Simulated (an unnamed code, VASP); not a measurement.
# HAu16 (Au(100)) in two plane-wave programs, part 2 of 2

One calculation is typed for both programs; each brings its own data sets and cutoff. How far apart do they land?  The structure shown is the end of the VASP relaxation below.

VASP 6.6.1 and the unnamed code.

So far: Starting point; VASP: relaxation, PBEsol.

### Step 3. The unnamed code: single point, PBEsol

Level of this step: the unnamed code beside VASP: Kohn-Sham DFT, plane waves, PBEsol (unnamed code).

The unnamed code runs on its default PAW (the set named soft_2) files.

The same cell, functional, mesh and smearing now go to the unnamed code, which takes its cutoff from its data sets.

input.yaml

```yaml
crystal:
  lattice:
    - [5.77279969, 0.0, 0.0]
    - [0.0, 5.77279969, 0.0]
    - [0.0, 0.0, 21.12297871]
  atoms:
    - { symbol: Au, position: [0.25, 0.25, 0.35506356] }
    - { symbol: Au, position: [0.75, 0.25, 0.35506356] }
    - { symbol: Au, position: [0.25, 0.75, 0.35506356] }
    - { symbol: Au, position: [0.75, 0.75, 0.35506356] }
    - { symbol: Au, position: [0.0, 0.0, 0.45168785] }
    - { symbol: Au, position: [0.5, 0.0, 0.45168785] }
    - { symbol: Au, position: [0.0, 0.5, 0.45168785] }
    - { symbol: Au, position: [0.5, 0.5, 0.45168785] }
    - { symbol: Au, position: [0.25, 0.24861776, 0.54776788] }
    - { symbol: Au, position: [0.75, 0.24602238, 0.54986337] }
    - { symbol: Au, position: [0.25, 0.75138224, 0.54776788] }
    - { symbol: Au, position: [0.75, 0.75397762, 0.54986337] }
    - { symbol: Au, position: [0.99435166, 0.0, 0.6485137] }
    - { symbol: Au, position: [0.50564834, 0.0, 0.6485137] }
    - { symbol: Au, position: [0.99993829, 0.5, 0.64292307] }
    - { symbol: Au, position: [0.50006171, 0.5, 0.64292307] }
    - { symbol: H, position: [0.25, 0.0, 0.69518842] }
hamiltonian:
  xc: pbesol
  pseudopotentials: { kind: paw }
kpoints:
  mp_grid: { grid: [4, 4, 1] }
scf:
  occupations: { method: methfessel_paxton, width: 0.15 }
  n_extra_bands: 8
efield:
  axis: 3
  dipole_correction: true
  ramp_width: 0.04
output:
  forces: true
  eigenvalues: true
```

Launch:

```bash
dft run input.yaml --threads 8 --pin off --max-ram 18432MiB --backend cpu --events-out ev --progress --plain --runs-dir out
```

Numbers of over 12 decimals in the logs are rounded to 6 here.

What it wrote:

```text
scf.n_extra_bands = 8 over 153 filled bands (N_el = 305.0): the run solves 161 bands
Engine: dft, aarch64-unknown-linux-gnu
Pseudopotentials: kind: paw
Pseudopotential: Au, paw, valence charge 19, recommended cutoff 420 eV (normal), Au.paw
Pseudopotential: H, paw, valence charge 1, recommended cutoff 420 eV (normal), H.paw
Functional definition: PBEsol
  exchange = pbesol_x
  correlation = pbesol_c
Crystal: 17 atoms, lattice volume = 703.928 Å³
Basis set: ecut = 420 eV, 13851 PW (Γ), exchange–correlation on 80×80×288 points (8 copies of the dense FFT grid, shifted against one another)
Bands: 161, of which v1, the nominal top of the filled ones, is band 153 counted from 1 (152 counted from 0)
Symmetry: 4 space group operations
Space group: Pmm2 (ITA 25), of the structure as read, at distance tolerance 8.9e-5 Å
k-points: 9 of 16
Non-local potential: Au, projectors of the file, l = 0: 3, l = 1: 2, l = 2: 2, l = 3: 1
Non-local potential: H, projectors of the file, l = 0: 2, l = 1: 1
PAW form: soft (Blöchl's): semilocal exchange-correlation on the pseudo side does not see the compensation charge
PAW frozen core: Au, regenerated for the run's functional, and the local potential with it (the file was generated under x = pbe(κ = 0.804, μ = 0.219515), c = pbe(β = 0.066725))
PAW one-centre angular grid: Au, 590 points (default); XC on 64 Gauss nodes
PAW one-centre angular grid: H, 110 points (default); XC on 64 Gauss nodes
Initial density: superposition of atomic densities (neutral atoms: chi_scale 0, normalization atom), corrected by the library's trained network
Initial wavefunctions: pseudopotential atomic-orbital guess
Functional: x = pbesol(κ = 0.804, μ = 0.123457), c = pbesol(β = 0.046)
SCF iter   1: F=—  HF=-208124.297130 eV  |F-HF|=—  |Δ(HF+E_count)|=         —  Δρ=5.86e-3  dr2=1.01e0  ethr=1.77e-3  p=0.000 e·Å  D=1.06e-5 V/Å  ΔV_dip=-0.00 eV  dr2_dipole=1.51e-2  V_vac-E_F(+/−)=4.87/4.87 eV  ⟨swp⟩=6.3  Hψ=5660  notcnv=0
efield: sawtooth ramp at fractional position 0.0051 (placed from the atoms, in the widest stretch of the axis that holds none; the zero of the levels goes with the place), width 0.0400; the density the first Hamiltonian is built on has a dipole p = 0.000 e·Å; the dipole correction subtracts the counter field D = 1.06e-5 V/Å, which shifts the + side's vacuum level by -0.00 eV against the − side's; the planar-averaged density in the ramp window peaks in size at 2.4e-5 e/Å³
preconditioner: auto → LDOS  [metal: Δε(μ)=0.064 eV  Ē_g=5.557 eV  σ=0.150 eV  W_gap=0.35  n_scr=154 (ndim 8)  ℏωp=18.6 eV  f_vac=0.550  D(μ)=4.50/eV (n_scr^D=6)  β→1.0]
SCF iter   2: F=—  HF=-208124.303187 eV  |F-HF|=—  |Δ(HF+E_count)|=   6.06e-3  S|Δr|=    0.00e0  Δρ=5.58e-3  dr2=4.69e-1  ethr=3.30e-4  p=0.006 e·Å  D=1.65e-3 V/Å  ΔV_dip=-0.03 eV  dr2_dipole=9.70e-3  V_vac-E_F(+/−)=5.41/5.45 eV  ⟨swp⟩=2.0  Hψ=2688  notcnv=0  defer=13
SCF iter   3: F=—  HF=-208124.223667 eV  |F-HF|=—  |Δ(HF+E_count)|=   7.95e-2  S|Δr|=    0.00e0  Δρ=7.02e-4  dr2=1.31e-2  ethr=1.54e-4  p=0.002 e·Å  D=4.53e-4 V/Å  ΔV_dip=-0.01 eV  dr2_dipole=6.82e-4  V_vac-E_F(+/−)=5.23/5.24 eV  ⟨swp⟩=2.0  Hψ=2224  notcnv=0  defer=13
SCF iter   4: F=—  HF=-208124.222207 eV  |F-HF|=—  |Δ(HF+E_count)|=   1.46e-3  S|Δr|=    0.00e0  Δρ=2.71e-4  dr2=1.24e-3  ethr=4.30e-6  p=0.000 e·Å  D=2.83e-5 V/Å  ΔV_dip=-0.00 eV  dr2_dipole=1.44e-4  V_vac-E_F(+/−)=5.26/5.26 eV  ⟨swp⟩=2.8  Hψ=2394  notcnv=0  defer=13
SCF iter   5: F=—  HF=-208124.222165 eV  |F-HF|=—  |Δ(HF+E_count)|=   4.17e-5  S|Δr|=    0.00e0  Δρ=1.04e-4  dr2=1.91e-4  ethr=4.06e-7  p=-0.001 e·Å  D=-2.92e-4 V/Å  ΔV_dip=0.01 eV  dr2_dipole=4.86e-5  V_vac-E_F(+/−)=5.27/5.26 eV  ⟨swp⟩=2.0  Hψ=2233  notcnv=0  defer=13
SCF iter   6: F=—  HF=-208124.222101 eV  |F-HF|=—  |Δ(HF+E_count)|=   6.39e-5  S|Δr|=    0.00e0  Δρ=3.54e-5  dr2=2.28e-5  ethr=6.28e-8  p=-0.001 e·Å  D=-3.81e-4 V/Å  ΔV_dip=0.01 eV  dr2_dipole=5.36e-6  V_vac-E_F(+/−)=5.27/5.26 eV  ⟨swp⟩=2.0  Hψ=2233  notcnv=0  defer=13
SCF iter   7: F=—  HF=-208124.221861 eV  |F-HF|=—  |Δ(HF+E_count)|=   2.41e-4  S|Δr|=    0.00e0  Δρ=1.25e-5  dr2=3.04e-6  ethr=7.49e-9  p=-0.002 e·Å  D=-4.38e-4 V/Å  ΔV_dip=0.01 eV  dr2_dipole=2.81e-7  V_vac-E_F(+/−)=5.27/5.26 eV  ⟨swp⟩=2.0  Hψ=2249  notcnv=0
SCF iter   8: F=—  HF=-208124.221861 eV  |F-HF|=—  |Δ(HF+E_count)|=   4.18e-7  S|Δr|=    0.00e0  Δρ=4.28e-6  dr2=2.28e-7  ethr=9.98e-10  p=-0.002 e·Å  D=-4.43e-4 V/Å  ΔV_dip=0.01 eV  dr2_dipole=4.42e-8  V_vac-E_F(+/−)=5.27/5.26 eV  ⟨swp⟩=2.2  Hψ=2235  notcnv=0
SCF iter   9: F=-208124.221862 eV  HF=-208124.221861 eV  |F-HF|=3.37e-8  |Δ(HF+E_count)|=   2.26e-7  S|Δr|=    0.00e0  Δρ=1.36e-6  dr2=2.92e-8  ethr=3.28e-11  p=-0.002 e·Å  D=-4.46e-4 V/Å  ΔV_dip=0.01 eV  dr2_dipole=4.93e-9  V_vac-E_F(+/−)=5.27/5.26 eV  ⟨swp⟩=11.0  Hψ=6356  notcnv=0
SCF 1 converged in 9 iterations: F = -208124.221862 eV  dr2 = 2.92e-8
  greatest PAW one-centre occupation: 1.001 electrons in one spin orbital (limit 2), on the Au atom at site 11 (counted from 0), in its partial waves of l = 0
SCF converged after 9 iterations
Stability not checked: this state was not tested for a lower state beside it, because cold or Methfessel-Paxton smearing, or corrected tetrahedra, fill the levels in a way that the test cannot read (fill_not_monotonic; see scf.lower_state_search)
Free energy (F): -208124.221862 eV
Harris-Foulkes:  -208124.221861 eV  (|F-HF|=3.37e-8)
Internal energy: -208124.212704 eV  (E = F + TS)
E sigma→0 (E₀):  -208124.219572 eV
Entropy (-TS):   -0.009158 eV (-0.539 meV/atom)
Fermi energy:    4.698387 eV
Step filling:    the computed levels leave a gap of 0.0356 eV = 0.2 smearing widths at the electron count; against every level under it full and every level over it empty, smearing changes F+E_penalty+E_count by +4.873 meV and its σ→0 estimate by +7.162 meV
Dipole field:    D = -0.000496 V/Å  (p = -0.001929 e·Å, saw-weighted, corrected)
Work function:   Φ+ = 5.2668 eV   Φ− = 5.2564 eV
Levels:          The Fermi level and band energies are counted from a zero that moves with the ramp; work functions are not
--- Per-component energies (eV) ---
  E_band       = -8076.456382
  E_kinetic    = 9677.554744
  E_local      = -368266.103875  (includes V_loc(G=0)·N_el)
  E_nonlocal   = 1245.301919
  E_hartree    = 179739.721107
  E_xc         = -3622.523648
  E_vxc        = -4389.323913  (∫ρ·V_xc dr)
  E_paw        = -153054.202850  (= ΣΔE_a)
  E_vpaw       = -5823.248851  (= ΣTr[D̂ρ^β])
  E_aug_tail   = 0.021827  (compensation charges beyond the density's cutoff)
  E_efield     = 0.000000  (sawtooth field / dipole correction)
  E_vefield    = -0.077216  (∫n·V_field dr)
  E_ewald      = 126151.066406
  E_core_change = 4.951665  (= ΣΔE_core)
  E_smearing   = -0.009158  (= −TS)
  E_closure    = -0.000000  (closes the sum)
  Σ components = -208124.221862   (vs F -208124.221862, Δ=0.00e0)
--- Forces (eV/Å), atoms counted from 1 ---
  atom   1  Au     0.00000000    -0.01288352     0.08925073
  atom   2  Au     0.00000000     0.00950244     0.05093367
  atom   3  Au     0.00000000     0.01288352     0.08925073
  atom   4  Au     0.00000000    -0.00950244     0.05093367
  atom   5  Au     0.02828320     0.00000000    -0.09023715
  atom   6  Au    -0.02828320     0.00000000    -0.09023715
  atom   7  Au    -0.17189761     0.00000000    -0.09054066
  atom   8  Au     0.17189761     0.00000000    -0.09054066
  atom   9  Au     0.00000000     0.00674413     0.01146748
  atom  10  Au     0.00000000     0.00138437     0.01069606
  atom  11  Au     0.00000000    -0.00674413     0.01146748
  atom  12  Au     0.00000000    -0.00138437     0.01069606
  atom  13  Au     0.04631416     0.00000000     0.01935451
  atom  14  Au    -0.04631416     0.00000000     0.01935451
  atom  15  Au     0.00195622     0.00000000     0.00873105
  atom  16  Au    -0.00195622     0.00000000     0.00873105
  atom  17  H      0.00000000     0.00000000    -0.01934236
  max |Σ_I F_I| component: 3.10e-5 eV/Å
--- Band table (eV; the first three rows and the last of 9) ---
  k-point 0: bands = [... 149 lower, 4.4038, 4.4601, 4.4795, 4.5591, 4.7156, 4.7953, 4.7957, 5.6142, ... 4 higher]
  k-point 1: bands = [... 149 lower, 3.8109, 4.6189, 4.7564, 4.8336, 5.1483, 5.4477, 5.9855, 6.1320, ... 4 higher]
  k-point 2: bands = [... 149 lower, 3.4756, 4.6043, 5.2772, 5.4058, 5.4063, 5.5726, 6.0018, 6.3692, ... 4 higher]
  k-point 8: bands = [... 149 lower, 3.1927, 3.2155, 3.2379, 4.4179, 4.6800, 4.8165, 4.8381, 6.5548, ... 4 higher]
```

Run time: 23 s. Hardware: 8 threads of Arm Neoverse N1, shared host; peak memory 3.7 GiB; 2.8 min of CPU time.

### Step 4. Differences

Known differences besides the PAW data sets themselves: the data sets hold 305 valence electrons in the unnamed code (default PAW (the set named soft_2) files) and 177 in VASP; the cutoff is 420 eV in the unnamed code and 320 eV in VASP (PREC = Normal, projectors in real space); the unnamed code makes its cores anew for this functional, VASP keeps those of its PBE data sets. Total energies have different zeros and are not compared.

Forces on 10 of the 17 atoms, picked by the larger force of the two programs (eV/Å; atoms numbered as in POSCAR):

```
atom        unnamed x, y, z           VASP x, y, z
 Au1   0.000, -0.013, 0.089   0.000, -0.012, 0.089
 Au2    0.000, 0.010, 0.051    0.000, 0.010, 0.050
 Au3    0.000, 0.013, 0.089    0.000, 0.012, 0.089
 Au4   0.000, -0.010, 0.051   0.000, -0.010, 0.050
 Au5   0.028, 0.000, -0.090   0.028, 0.000, -0.085
 Au6  -0.028, 0.000, -0.090  -0.028, 0.000, -0.085
 Au7  -0.172, 0.000, -0.091  -0.171, 0.000, -0.087
 Au8   0.172, 0.000, -0.091   0.171, 0.000, -0.087
Au13    0.046, 0.000, 0.019    0.028, 0.000, 0.000
Au14   -0.046, 0.000, 0.019   -0.028, 0.000, 0.000
```

The forces differ by 6.7 meV/Å r.m.s., which is 14.2 % of the r.m.s. force of 0.05 eV/Å (both taken over all components, held atoms included).

### Step 5. Outcome

```json
{
 "r.m.s. force difference (single point, PBEsol)": "6.7 meV/Å"
}
```

The r.m.s. force difference is 6.7 meV/Å (single point, PBEsol), within the 12 meV/Å picked in this series as the mark of a large difference. How closely two codes agree says nothing of how well the functional describes the real material.

[Lines on the potential files, build, host, timing and source positions are cut from VASP's logs without a mark.]

[Logs are printed without paths, hosts, clocks, repeated set-up lines and the standing remarks that a program may print on its own settings, such as how far it seeks lower states.]

[Hosts, paths, dates, database ids (printed as entryN), source tags and the programs' standing remarks are cut or masked in the printed files.]
